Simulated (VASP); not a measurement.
OSZICAR of a VASP run on Ga₃₅CN₃₆:

### OSZICAR
```
...
RMM:   5    -0.430034895720E+03    0.49936E-04   -0.10774E-02   366   0.202E-01    0.941E-02
RMM:   6    -0.430034808185E+03    0.87535E-04   -0.24520E-03   392   0.977E-02    0.436E-02
RMM:   7    -0.430034861859E+03   -0.53675E-04   -0.64140E-04   410   0.462E-02    0.166E-02
RMM:   8    -0.430034871788E+03   -0.99286E-05   -0.98362E-05   316   0.188E-02
   8 F= -.43003487E+03 E0= -.43003487E+03  d E =-.156889E+01
       N       E                     dE             d eps       ncg     rms          rms(c)
DAV:   1    -0.430014565033E+03    0.20297E-01   -0.18598E+02   388   0.332E+01    0.314E+00
RMM:   2    -0.430388361809E+03   -0.37380E+00   -0.43583E+00   364   0.434E+00    0.127E+00
RMM:   3    -0.430424569348E+03   -0.36208E-01   -0.65117E-01   387   0.160E+00    0.864E-01
RMM:   4    -0.430420337045E+03    0.42323E-02   -0.86091E-02   380   0.640E-01    0.394E-01
RMM:   5    -0.430420682679E+03   -0.34563E-03   -0.21621E-02   408   0.306E-01    0.147E-01
RMM:   6    -0.430420981824E+03   -0.29915E-03   -0.55279E-03   403   0.140E-01    0.578E-02
RMM:   7    -0.430421017257E+03   -0.35433E-04   -0.76133E-04   382   0.581E-02    0.317E-02
RMM:   8    -0.430421041703E+03   -0.24446E-04   -0.26577E-04   412   0.297E-02    0.109E-02
RMM:   9    -0.430421044116E+03   -0.24126E-05   -0.54415E-05   283   0.136E-02
   9 F= -.43042104E+03 E0= -.43042104E+03  d E =-.386172E+00
       N       E                     dE             d eps       ncg     rms          rms(c)
DAV:   1    -0.430427673740E+03   -0.66320E-02   -0.44619E+00   408   0.510E+00    0.438E-01
RMM:   2    -0.430435324612E+03   -0.76509E-02   -0.95900E-02   364   0.644E-01    0.196E-01
RMM:   3    -0.430435782969E+03   -0.45836E-03   -0.12958E-02   383   0.245E-01    0.144E-01
RMM:   4    -0.430435698597E+03    0.84372E-04   -0.26029E-03   375   0.102E-01    0.708E-02
RMM:   5    -0.430435726575E+03   -0.27978E-04   -0.58137E-04   400   0.473E-02    0.231E-02
RMM:   6    -0.430435734647E+03   -0.80716E-05   -0.11607E-04   345   0.210E-02    0.963E-03
RMM:   7    -0.430435737123E+03   -0.24768E-05   -0.20716E-05   234   0.940E-03
  10 F= -.43043574E+03 E0= -.43043574E+03  d E =-.400865E+00
       N       E                     dE             d eps       ncg     rms          rms(c)
DAV:   1    -0.430619270833E+03   -0.18354E+00   -0.23719E+01   384   0.124E+01    0.120E+00
RMM:   2    -0.430657040301E+03   -0.37769E-01   -0.63333E-01   365   0.175E+00    0.539E-01
RMM:   3    -0.430661385439E+03   -0.43451E-02   -0.10480E-01   407   0.667E-01    0.433E-01
RMM:   4    -0.430659422114E+03    0.19633E-02   -0.16489E-02   370   0.278E-01    0.165E-01
RMM:   5    -0.430659174130E+03    0.24798E-03   -0.48530E-03   381   0.143E-01    0.712E-02
RMM:   6    -0.430659176129E+03   -0.19993E-05   -0.17005E-03   415   0.724E-02    0.415E-02
RMM:   7    -0.430659175551E+03    0.57838E-06   -0.28884E-04   372   0.363E-02    0.150E-02
RMM:   8    -0.430659181361E+03   -0.58104E-05   -0.88342E-05   334   0.180E-02
  11 F= -.43065918E+03 E0= -.43065918E+03  d E =-.223444E+00
       N       E                     dE             d eps       ncg     rms          rms(c)
DAV:   1    -0.430665631307E+03   -0.64558E-02   -0.13214E+00   416   0.291E+00    0.274E-01
RMM:   2    -0.430667736714E+03   -0.21054E-02   -0.34405E-02   365   0.410E-01    0.126E-01
RMM:   3    -0.430667965574E+03   -0.22886E-03   -0.55844E-03   408   0.155E-01    0.918E-02
RMM:   4    -0.430667878034E+03    0.87539E-04   -0.11385E-03   370   0.699E-02    0.342E-02
RMM:   5    -0.430667868952E+03    0.90826E-05   -0.23454E-04   395   0.313E-02    0.187E-02
RMM:   6    -0.430667868134E+03    0.81757E-06   -0.10736E-04   350   0.176E-02    0.115E-02
RMM:   7    -0.430667866903E+03    0.12313E-05   -0.17181E-05   228   0.905E-03
  12 F= -.43066787E+03 E0= -.43066787E+03  d E =-.232130E+00
       N       E                     dE             d eps       ncg     rms          rms(c)
DAV:   1    -0.430700385416E+03   -0.32517E-01   -0.68642E+00   372   0.669E+00    0.513E-01
RMM:   2    -0.430711332156E+03   -0.10947E-01   -0.13459E-01   364   0.802E-01    0.215E-01
RMM:   3    -0.430712362650E+03   -0.10305E-02   -0.20466E-02   393   0.304E-01    0.154E-01
RMM:   4    -0.430711947827E+03    0.41482E-03   -0.35755E-03   366   0.132E-01    0.500E-02
RMM:   5    -0.430711997768E+03   -0.49941E-04   -0.91783E-04   417   0.614E-02    0.264E-02
RMM:   6    -0.430712003264E+03   -0.54965E-05   -0.20576E-04   373   0.288E-02    0.146E-02
RMM:   7    -0.430712002888E+03    0.37633E-06   -0.39071E-05   266   0.141E-02
  13 F= -.43071200E+03 E0= -.43071200E+03  d E =-.441360E-01
       N       E                     dE             d eps       ncg     rms          rms(c)
DAV:   1    -0.430714114342E+03   -0.21111E-02   -0.30628E+00   388   0.447E+00    0.342E-01
RMM:   2    -0.430719010783E+03   -0.48964E-02   -0.60305E-02   364   0.537E-01    0.144E-01
RMM:   3    -0.430719473262E+03   -0.46248E-03   -0.92189E-03   393   0.204E-01    0.103E-01
RMM:   4    -0.430719290826E+03    0.18244E-03   -0.16104E-03   367   0.889E-02    0.333E-02
RMM:   5    -0.430719314257E+03   -0.23431E-04   -0.41684E-04   420   0.413E-02    0.175E-02
RMM:   6    -0.430719316622E+03   -0.23649E-05   -0.88994E-05   349   0.192E-02
  14 F= -.43071932E+03 E0= -.43071932E+03  d E =-.514497E-01
       N       E                     dE             d eps       ncg     rms          rms(c)
DAV:   1    -0.430728940507E+03   -0.96262E-02   -0.34500E+00   372   0.469E+00    0.349E-01
RMM:   2    -0.430734703248E+03   -0.57627E-02   -0.70788E-02   364   0.578E-01    0.160E-01
RMM:   3    -0.430735468332E+03   -0.76508E-03   -0.12800E-02   408   0.227E-01    0.115E-01
RMM:   4    -0.430735279060E+03    0.18927E-03   -0.20264E-03   372   0.963E-02    0.419E-02
RMM:   5    -0.430735284137E+03   -0.50766E-05   -0.44042E-04   408   0.442E-02    0.244E-02
RMM:   6    -0.430735281827E+03    0.23096E-05   -0.23169E-04   373   0.267E-02    0.154E-02
RMM:   7    -0.430735277631E+03    0.41964E-05   -0.33940E-05   264   0.134E-02
  15 F= -.43073528E+03 E0= -.43073528E+03  d E =-.159610E-01
       N       E                     dE             d eps       ncg     rms          rms(c)
DAV:   1    -0.430735779967E+03   -0.49814E-03   -0.29004E-01   416   0.136E+00    0.101E-01
RMM:   2    -0.430736261931E+03   -0.48196E-03   -0.60154E-03   364   0.169E-01    0.463E-02
RMM:   3    -0.430736329757E+03   -0.67825E-04   -0.11140E-03   410   0.669E-02    0.337E-02
RMM:   4    -0.430736313489E+03    0.16268E-04   -0.16513E-04   370   0.279E-02    0.129E-02
RMM:   5    -0.430736313414E+03    0.75694E-07   -0.39870E-05   258   0.137E-02
  16 F= -.43073631E+03 E0= -.43073631E+03  d E =-.169968E-01
       N       E                     dE             d eps       ncg     rms          rms(c)
DAV:   1    -0.430739263811E+03   -0.29503E-02   -0.75012E-01   384   0.222E+00    0.167E-01
RMM:   2    -0.430740376549E+03   -0.11127E-02   -0.14028E-02   364   0.259E-01    0.719E-02
RMM:   3    -0.430740478552E+03   -0.10200E-03   -0.22023E-03   394   0.979E-02    0.509E-02
RMM:   4    -0.430740433690E+03    0.44862E-04   -0.38583E-04   366   0.431E-02    0.158E-02
RMM:   5    -0.430740439394E+03   -0.57046E-05   -0.94429E-05   362   0.201E-02
  17 F= -.43074044E+03 E0= -.43074044E+03  d E =-.412598E-02
       N       E                     dE             d eps       ncg     rms          rms(c)
DAV:   1    -0.430740579600E+03   -0.14591E-03   -0.82197E-02   440   0.734E-01    0.563E-02
RMM:   2    -0.430740710166E+03   -0.13057E-03   -0.16092E-03   364   0.883E-02    0.252E-02
RMM:   3    -0.430740722711E+03   -0.12544E-04   -0.25929E-04   396   0.336E-02    0.179E-02
RMM:   4    -0.430740717694E+03    0.50168E-05   -0.46839E-05   301   0.150E-02
  18 F= -.43074072E+03 E0= -.43074072E+03  d E =-.440428E-02
       N       E                     dE             d eps       ncg     rms          rms(c)
DAV:   1    -0.430742069704E+03   -0.13470E-02   -0.27500E-01   384   0.135E+00    0.943E-02
RMM:   2    -0.430742420974E+03   -0.35127E-03   -0.47690E-03   365   0.159E-01    0.445E-02
RMM:   3    -0.430742470741E+03   -0.49766E-04   -0.87329E-04   408   0.617E-02    0.326E-02
RMM:   4    -0.430742454281E+03    0.16460E-04   -0.13116E-04   367   0.260E-02    0.108E-02
RMM:   5    -0.430742455028E+03   -0.74698E-06   -0.29460E-05   240   0.123E-02
  19 F= -.43074246E+03 E0= -.43074246E+03  d E =-.173733E-02
       N       E                     dE             d eps       ncg     rms          rms(c)
DAV:   1    -0.430742573179E+03   -0.11890E-03   -0.50308E-02   400   0.580E-01    0.412E-02
RMM:   2    -0.430742643946E+03   -0.70767E-04   -0.91910E-04   365   0.698E-02    0.199E-02
RMM:   3    -0.430742654009E+03   -0.10063E-04   -0.16800E-04   379   0.271E-02    0.148E-02
RMM:   4    -0.430742650928E+03    0.30809E-05   -0.27069E-05   230   0.118E-02
  20 F= -.43074265E+03 E0= -.43074265E+03  d E =-.193323E-02
       N       E                     dE             d eps       ncg     rms          rms(c)
DAV:   1    -0.430743224435E+03   -0.57043E-03   -0.24405E-01   364   0.126E+00    0.847E-02
RMM:   2    -0.430743568050E+03   -0.34361E-03   -0.41708E-03   364   0.141E-01    0.372E-02
RMM:   3    -0.430743619752E+03   -0.51702E-04   -0.75078E-04   405   0.542E-02    0.279E-02
RMM:   4    -0.430743605802E+03    0.13950E-04   -0.97089E-05   358   0.223E-02    0.922E-03
RMM:   5    -0.430743606537E+03   -0.73577E-06   -0.22645E-05   229   0.106E-02
  21 F= -.43074361E+03 E0= -.43074361E+03  d E =-.955609E-03
```

Task: Which electronic solver shows in the log?

Result: Each ionic step shown in full opens with one blocked Davidson step (DAV) and goes on with RMM-DIIS (RMM). The INCAR had ALGO = Fast.

Task: Can the final energy be trusted as converged?

Result: Self-consistency was reached. It stopped with EDIFF = 1E-5, NELM = 100, NSW = 60 and EDIFFG = -0.03 after 21 ionic steps (PBE GGA, plane waves, VASP's PBE PAW potentials (set 64)).  The cell is charged, with a uniform compensating background. The supercell is sampled at Γ alone, which is coarse: total energies, pressure and levels can be off, energies of defects by several tenths of an eV.

The cell is a supercell with a defect, built from GaN (wurtzite): C_Ga, charge -1. The run is not spin-polarised, so no state with unpaired spins was tried.
